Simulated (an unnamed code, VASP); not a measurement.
# Cross-check of Si7Sn13O40 (glassy 65SnO2-35SiO2 (mol %)) between VASP and the unnamed code, part 2 of 3

Aim: how closely do two programs agree when they are given the same cell, functional and k mesh? The structure shown is the start of the unnamed-code relaxation below; VASP solves that cell, so the two are compared at the walk's first step.

VASP 6.6.1 and the unnamed code.

So far. Step 3 (VASP: single point, PBE, start cell, pair 1): The run ends at a pressure of 5.75 GPa, with forces up to 0.49 eV/Å.

## (4) Comparison

Known differences besides the potentials themselves: fixed occupations in the unnamed code, narrow Gaussian smearing in VASP; the cutoff is 420 eV in the unnamed code and 520 eV in VASP (PREC = Accurate, projectors in real space). Total energies have different zeros and are not compared.

Forces on 10 of the 60 atoms, those with the largest forces and the largest differences (eV/Å; atoms numbered as in POSCAR):

```csv
atom,"unnamed code x, y, z","VASP x, y, z"
Sn11,"-0.190, 0.000, 0.018","-0.230, 0.046, -0.012"
Si14,"-0.064, 0.019, -0.077","-0.075, -0.020, -0.108"
O22,"0.317, -0.151, -0.135","0.357, -0.167, -0.156"
O25,"0.357, -0.277, -0.022","0.369, -0.290, -0.008"
O36,"0.337, -0.032, 0.289","0.368, -0.032, 0.320"
O38,"-0.378, -0.009, -0.109","-0.407, 0.002, -0.107"
O41,"0.229, -0.370, -0.031","0.256, -0.410, -0.039"
O43,"-0.187, 0.143, -0.292","-0.191, 0.161, -0.300"
O56,"-0.128, -0.155, 0.198","-0.154, -0.184, 0.257"
O57,"-0.058, 0.359, 0.188","-0.075, 0.396, 0.208"
```

The forces differ by 19 meV/Å r.m.s., which is 12.1 % of the r.m.s. force of 0.154 eV/Å (both taken over all components).

## (5) the unnamed code: relaxation, PBE

The two programs are compared at the cell with which this relaxation starts, whose forces are those of its first step. The cell compared in this pair holds 794.99 Å³, against 778.93 Å³ for the pair before.

The structure compared here is the start of the unnamed-code relaxation; VASP solves that cell, so the two are compared at the walk's first step.

The input, input.yaml:

```yaml
crystal:
  lattice:
    - [9.03024, -0.03316, 0.03202]
    - [-0.03283, 9.65148, -0.37089]
    - [0.0317, -0.37089, 9.13601]
  atoms:
    - { symbol: Sn, position: [0.41078, 0.89062, 0.47788] }
    - { symbol: Sn, position: [0.021, 0.7292, 0.38705] }
    - { symbol: Sn, position: [0.31238, 0.30116, 0.02054] }
    - { symbol: Sn, position: [0.99476, 0.40199, 0.15645] }
    - { symbol: Sn, position: [0.66228, 0.83499, 0.79667] }
    - { symbol: Sn, position: [0.60006, 0.5127, 0.98161] }
    - { symbol: Sn, position: [0.91945, 0.28405, 0.83317] }
    - { symbol: Sn, position: [0.31435, 0.6625, 0.17072] }
    - { symbol: Sn, position: [0.69188, 0.78383, 0.20545] }
    - { symbol: Sn, position: [0.33466, 0.95189, 0.9099] }
    - { symbol: Sn, position: [0.26893, 0.16833, 0.62752] }
    - { symbol: Sn, position: [0.65917, 0.14993, 0.0564] }
    - { symbol: Sn, position: [0.95874, 0.9626, 0.06153] }
    - { symbol: Si, position: [0.67923, 0.6117, 0.51898] }
    - { symbol: Si, position: [0.41679, 0.61633, 0.70226] }
    - { symbol: Si, position: [0.10982, 0.48035, 0.61645] }
    - { symbol: Si, position: [0.73674, 0.30234, 0.38493] }
    - { symbol: Si, position: [0.63876, 0.13871, 0.62872] }
    - { symbol: Si, position: [0.00745, 0.95354, 0.72524] }
    - { symbol: Si, position: [0.23278, 0.12655, 0.25027] }
    - { symbol: O, position: [0.29625, 0.08177, 0.40749] }
    - { symbol: O, position: [0.35099, 0.10122, 0.11114] }
    - { symbol: O, position: [0.54339, 0.61232, 0.19149] }
    - { symbol: O, position: [0.03151, 0.55962, 0.49009] }
    - { symbol: O, position: [0.75064, 0.17973, 0.49767] }
    - { symbol: O, position: [0.03245, 0.12169, 0.70046] }
    - { symbol: O, position: [0.92614, 0.79486, 0.19507] }
    - { symbol: O, position: [0.6806, 0.44636, 0.47642] }
    - { symbol: O, position: [0.52365, 0.88907, 0.29884] }
    - { symbol: O, position: [0.29812, 0.15944, 0.8486] }
    - { symbol: O, position: [0.61145, 0.96331, 0.61637] }
    - { symbol: O, position: [0.00538, 0.86309, 0.5711] }
    - { symbol: O, position: [0.68653, 0.71704, 0.9797] }
    - { symbol: O, position: [0.81341, 0.43184, 0.00656] }
    - { symbol: O, position: [0.25206, 0.76101, 0.37285] }
    - { symbol: O, position: [0.74787, 0.67514, 0.6728] }
    - { symbol: O, position: [0.85816, 0.93054, 0.82977] }
    - { symbol: O, position: [0.62586, 0.25346, 0.25293] }
    - { symbol: O, position: [0.10846, 0.9272, 0.87867] }
    - { symbol: O, position: [0.44052, 0.76925, 0.79593] }
    - { symbol: O, position: [0.5226, 0.50496, 0.77143] }
    - { symbol: O, position: [0.72304, 0.19412, 0.78156] }
    - { symbol: O, position: [0.49534, 0.65602, 0.53692] }
    - { symbol: O, position: [0.09793, 0.34677, 0.96698] }
    - { symbol: O, position: [0.88702, 0.16829, 0.02005] }
    - { symbol: O, position: [0.19585, 0.33979, 0.55596] }
    - { symbol: O, position: [0.55538, 0.99443, 0.92255] }
    - { symbol: O, position: [0.35067, 0.50826, 0.01175] }
    - { symbol: O, position: [0.74867, 0.97874, 0.14129] }
    - { symbol: O, position: [0.53493, 0.30767, 0.99165] }
    - { symbol: O, position: [0.08156, 0.04129, 0.22359] }
    - { symbol: O, position: [0.24321, 0.58431, 0.68933] }
    - { symbol: O, position: [0.76966, 0.693, 0.39092] }
    - { symbol: O, position: [0.97378, 0.44361, 0.72342] }
    - { symbol: O, position: [0.48308, 0.21047, 0.60822] }
    - { symbol: O, position: [0.29436, 0.956, 0.65583] }
    - { symbol: O, position: [0.20563, 0.29667, 0.22768] }
    - { symbol: O, position: [0.10068, 0.58322, 0.20652] }
    - { symbol: O, position: [0.90305, 0.32797, 0.32515] }
    - { symbol: O, position: [0.27898, 0.82412, 0.06345] }
kpoints:
  mp_grid: { grid: [1, 1, 1] }
hamiltonian:
  xc: pbe
scf:
  occupations: { method: fixed }
output:
  forces: true
  eigenvalues: true
  stress: true
relax:
  f_tol: 0.05
  max_steps: 70
```

The run is started by

```console
dft run input.yaml --threads 4 --pin off --max-ram 8192MiB --backend cpu --events-out ev --progress --plain --runs-dir out
```

Numbers of over 12 decimals in the logs are rounded to 6 here.

The log of the run:

```text
[...]
Crystal: 60 atoms, lattice volume = 794.989 Å³
Basis set: ecut = 420 eV, 15493 PW (Γ), exchange–correlation on 128×144×128 points (8 copies of the dense FFT grid, shifted against one another)
Bands: 285, of which v1, the nominal top of the filled ones, is band 225 counted from 1 (224 counted from 0)
Symmetry: 1 space group operations
[...]
k-points: 1
[...]
- { symbol: O, position: [0.545182, 0.611142, 0.193092] }
    - { symbol: O, position: [0.027905, 0.559165, 0.489555] }
    - { symbol: O, position: [0.752028, 0.178488, 0.497134] }
    - { symbol: O, position: [0.032653, 0.122052, 0.700251] }
    - { symbol: O, position: [0.927552, 0.794404, 0.193589] }
    - { symbol: O, position: [0.680738, 0.445861, 0.477113] }
[...]
- { symbol: O, position: [0.208285, 0.297355, 0.227577] }
    - { symbol: O, position: [0.101765, 0.582761, 0.207630] }
    - { symbol: O, position: [0.903551, 0.326523, 0.324494] }
    - { symbol: O, position: [0.278324, 0.824093, 0.063502] }
[key lines of the parts left out:]
P = ⅓ Tr σ = 1.0116 GPa (10.116 kbar)
```

Wall time 30 s (4 threads of Arm Neoverse V2, shared host); peak memory 1 GiB.

## (6) VASP: single point, PBE, start cell, pair 2

The same cell, functional and mesh now go to VASP, with its own data sets.

The input, INCAR:

```
SYSTEM = Si7Sn13O40
PREC = Accurate
ENCUT = 520
EDIFF = 1E-06
NELM = 120
ISMEAR = 0
SIGMA = 0.01
LREAL = Auto
ALGO = Normal
GGA = PE
NBANDS = 272
LORBIT = 11
LWAVE = .FALSE.
LCHARG = .FALSE.
ISIF = 2
LASPH = .TRUE.
GGA_COMPAT = .FALSE.
EFERMI = MIDGAP
NCORE = 2
```

The input, POSCAR:

```
Si7Sn13O40
1.0
    9.0302400000     -0.0331600000      0.0320200000
   -0.0328300000      9.6514800000     -0.3708900000
    0.0317000000     -0.3708900000      9.1360100000
Sn Si O
13 7 40
Direct
    0.4107853492      0.8906157971      0.4778746024
    0.0210038891      0.7291989364      0.3870486185
    0.3123766309      0.3011639900      0.0205446812
    0.9947618078      0.4019914659      0.1564514861
    0.6622812294      0.8349950662      0.7966699987
    0.6000631888      0.5126953673      0.9816144642
    0.9194455522      0.2840498720      0.8331657486
    0.3143480505      0.6625035879      0.1707146261
    0.6918775753      0.7838321922      0.2054465354
    0.3346651780      0.9518922826      0.9098973567
    0.2689334946      0.1683325695      0.6275191923
    0.6591667906      0.1499332160      0.0564034201
    0.9587399353      0.9625997162      0.0615279270
    0.6792322659      0.6116998180      0.5189819547
    0.4167854292      0.6163284199      0.7022589268
    0.1098230203      0.4803490003      0.6164551164
    0.7367382673      0.3023368126      0.3849320810
    0.6387563848      0.1387110762      0.6287201493
    0.0074543324      0.9535358508      0.7252420065
    0.2327757829      0.1265549019      0.2502716686
    0.2962453823      0.0817654668      0.4074908211
    0.3509873431      0.1012239158      0.1111430836
    0.5433889043      0.6123250099      0.1914956212
    0.0315092822      0.5596150537      0.4900877626
    0.7506361306      0.1797312129      0.4976707710
    0.0324454818      0.1216879554      0.7004582899
    0.9261449887      0.7948584061      0.1950687304
    0.6805967130      0.4463633800      0.4764179338
    0.5236532909      0.8890657198      0.2988370423
    0.2981242873      0.1594389512      0.8485967477
    0.6114551162      0.9633116373      0.6163745290
    0.0053854038      0.8630896380      0.5710960119
    0.6865248310      0.7170430449      0.9797013762
    0.8134079970      0.4318410399      0.0065586836
    0.2520602397      0.7610071585      0.3728519317
    0.7478690528      0.6751437241      0.6728054467
    0.8581550561      0.9305420868      0.8297660171
    0.6258641215      0.2534598466      0.2529294028
    0.1084562891      0.9272034452      0.8786677899
    0.4405224671      0.7692508598      0.7959275353
    0.5226022514      0.5049633359      0.7714256144
    0.7230369846      0.1941203759      0.7815606224
    0.4953375131      0.6560201588      0.5369248293
    0.0979299794      0.3467750255      0.9669844573
    0.8870184245      0.1682903984      0.0200541479
    0.1958454526      0.3397918424      0.5559598145
    0.5553786079      0.9944258773      0.9225514629
    0.3506677204      0.5082627163      0.0117536188
    0.7486681695      0.9787441073      0.1412907875
    0.5349321291      0.3076657346      0.9916453263
    0.0815557371      0.0412922155      0.2235881370
    0.2432084913      0.5843073202      0.6893300474
    0.7696649291      0.6930037473      0.3909237718
    0.9737760456      0.4436105931      0.7234175996
    0.4830800781      0.2104652481      0.6082186022
    0.2943549347      0.9559985213      0.6558273302
    0.2056337611      0.2966655261      0.2276755262
    0.1006839647      0.5832199418      0.2065219438
    0.9030502297      0.3279743754      0.3251448661
    0.2789786721      0.8241208341      0.0634549742
```

The input, KPOINTS:

```
Automatic mesh
0
Gamma
1 1 1
0 0 0
```

The projector-augmented-wave data sets are Sn_d, Si and O (PBE family, release 64).

The run is started by

```console
mpirun -np 8 vasp_gam
```

The log of the run:

```text
[... set-up lines as in an earlier step ...]
 entering main loop
       N       E                     dE             d eps       ncg     rms          rms(c)
DAV:   1     0.110134188612E+05    0.11013E+05   -0.19344E+05   616   0.258E+03
DAV:   2     0.224916571796E+04   -0.87643E+04   -0.83056E+04   592   0.827E+02
DAV:   3    -0.146251812643E+03   -0.23954E+04   -0.22562E+04   584   0.333E+02
DAV:   4    -0.447296483075E+03   -0.30104E+03   -0.29389E+03   632   0.132E+02
[...]
DAV:  16    -0.395785201777E+03   -0.25079E-06   -0.37027E-05   672   0.239E-02    0.884E-03
DAV:  17    -0.395785202348E+03   -0.57091E-06   -0.20686E-05   704   0.164E-02    0.604E-03
DAV:  18    -0.395785202226E+03    0.12205E-06   -0.42499E-06   504   0.785E-03
   1 F= -.39578520E+03 E0= -.39578520E+03  d E =0.000000E+00
```

OUTCAR, selected parts (step 6):

```text
  Total       17.5123470      6.4687814      7.1438661      0.8564774      0.1589736     -0.6047446
  in kB       35.2934060     13.0368207     14.3973487      1.7260968      0.3203866     -1.2187685
  external PRESSURE =      20.9091918 kB  Pullay stress =       0.0000000 kB

 POSITION                                       TOTAL-FORCE (eV/Angst)
 -----------------------------------------------------------------------------------
      3.69540      8.40490      4.04870         0.012499      0.031787      0.058653
      0.17800      6.89360      3.26630        -0.140868     -0.011008      0.094840
      2.81160      2.88870      0.08600        -0.011619     -0.078612     -0.022110
      8.97470      3.78880      1.31210        -0.037037     -0.003788      0.122459
      5.97840      7.74150      6.98990        -0.003067     -0.106648     -0.028518
      5.43300      4.56430      8.79710        -0.033919      0.086563     -0.058762
      8.31990      2.40200      7.53590         0.071880      0.078404     -0.066543
      2.82230      6.32040      1.32400         0.014373      0.055246     -0.034307
      6.22860      7.46600      1.60840         0.042228     -0.042091     -0.088836
      3.01970      8.83860      7.97050        -0.039066      0.022254     -0.003137
      2.44290      1.38300      5.67920        -0.279025     -0.009455      0.013819
      5.94930      1.40430      0.48080        -0.182713     -0.029115      0.094090
      8.62800      9.23590      0.23580         0.152712     -0.110418     -0.077005
      6.13000      5.68880      4.53630         0.138637     -0.160249     -0.030140
[...]
-----------------------------------------------------------------------------------
    total drift:                                0.034446      0.019950      0.018034

  FREE ENERGIE OF THE ION-ELECTRON SYSTEM (eV)
  ---------------------------------------------------
  free  energy   TOTEN  =      -395.7852022259 eV

  energy  without entropy=     -395.7852022259  energy(sigma->0) =     -395.78520223

[... 1 part as in an earlier step ...]

[... 2 further parts left out ...]
[key lines of the parts left out:]
E-fermi :   4.2787
```

The run ends at a pressure of 2.09 GPa, with forces up to 0.39 eV/Å.

## (7) Side by side

Forces on 10 of the 60 atoms, those with the largest forces and the largest differences (eV/Å; atoms numbered as in POSCAR):

```csv
atom,"unnamed code x, y, z","VASP x, y, z"
Sn11,"-0.234, -0.034, 0.042","-0.279, -0.009, 0.014"
Si14,"0.147, -0.118, -0.001","0.139, -0.160, -0.030"
Si15,"0.291, 0.110, 0.033","0.255, 0.117, 0.011"
Si17,"-0.226, -0.032, 0.221","-0.233, -0.017, 0.259"
Si18,"0.256, -0.197, 0.028","0.275, -0.205, 0.025"
Si20,"0.217, 0.146, 0.132","0.225, 0.135, 0.179"
O51,"-0.296, -0.127, 0.013","-0.303, -0.138, 0.030"
O52,"-0.326, 0.012, 0.035","-0.348, -0.003, 0.021"
O56,"-0.061, 0.016, 0.040","-0.087, -0.011, 0.101"
O59,"0.368, 0.041, -0.097","0.374, 0.037, -0.094"
```

The forces differ by 18 meV/Å r.m.s., which is 17.4 % of the r.m.s. force of 0.106 eV/Å (both taken over all components).

## (8) the unnamed code: relaxation, PBE

The two programs are compared at the cell with which this relaxation starts, whose forces are those of its first step. The cell compared in this pair holds 811.05 Å³, against 794.99 Å³ for the pair before.

The structure compared here is the start of the unnamed-code relaxation; VASP solves that cell, so the two are compared at the walk's first step.

input.yaml: that of step 5 with these lines changed.

```diff
@@ -2,5 +2,5 @@
   lattice:
-    - [9.03024, -0.03316, 0.03202]
-    - [-0.03283, 9.65148, -0.37089]
-    - [0.0317, -0.37089, 9.13601]
+    - [9.21266, -0.03316, 0.03202]
+    - [-0.03349, 9.65148, -0.37089]
+    - [0.03234, -0.37089, 9.13601]
   atoms:
```

The run is started by

```console
dft run input.yaml --threads 4 --pin off --max-ram 8192MiB --backend cpu --events-out ev --progress --plain --runs-dir out
```

The log of the run:

```text
[...]
Crystal: 60 atoms, lattice volume = 811.049 Å³
Basis set: ecut = 420 eV, 15843 PW (Γ), exchange–correlation on 128×144×128 points (8 copies of the dense FFT grid, shifted against one another)
Bands: 285, of which v1, the nominal top of the filled ones, is band 225 counted from 1 (224 counted from 0)
Symmetry: 1 space group operations
[...]
k-points: 1
[...]
- { symbol: O, position: [0.541767, 0.613511, 0.190002] }
    - { symbol: O, position: [0.034653, 0.560321, 0.490668] }
    - { symbol: O, position: [0.749479, 0.181875, 0.499119] }
    - { symbol: O, position: [0.032030, 0.121383, 0.700680] }
    - { symbol: O, position: [0.925121, 0.795042, 0.196194] }
    - { symbol: O, position: [0.679618, 0.447312, 0.474625] }
[...]
- { symbol: O, position: [0.203737, 0.295966, 0.228160] }
    - { symbol: O, position: [0.099858, 0.583453, 0.205937] }
    - { symbol: O, position: [0.902248, 0.329677, 0.326042] }
    - { symbol: O, position: [0.279224, 0.823546, 0.062770] }
[key lines of the parts left out:]
P = ⅓ Tr σ = -0.9780 GPa (-9.780 kbar)
```

It took 31 s on 4 threads of Arm Neoverse V2, shared host; peak memory 1 GiB.

(Continued in part 3 of 3.)

[Lines on the potential files, build, host, timing and source positions are cut from VASP's logs without a mark.]

[Logs are printed without paths, hosts, clocks, repeated set-up lines and the standing remarks that a program may print on its own settings, such as how far it seeks lower states.]

[Hosts, paths, dates, database ids (printed as entryN), source tags and the programs' standing remarks are cut or masked in the printed files.]

[VASP runs that did not converge can be left out without a line of their own.]
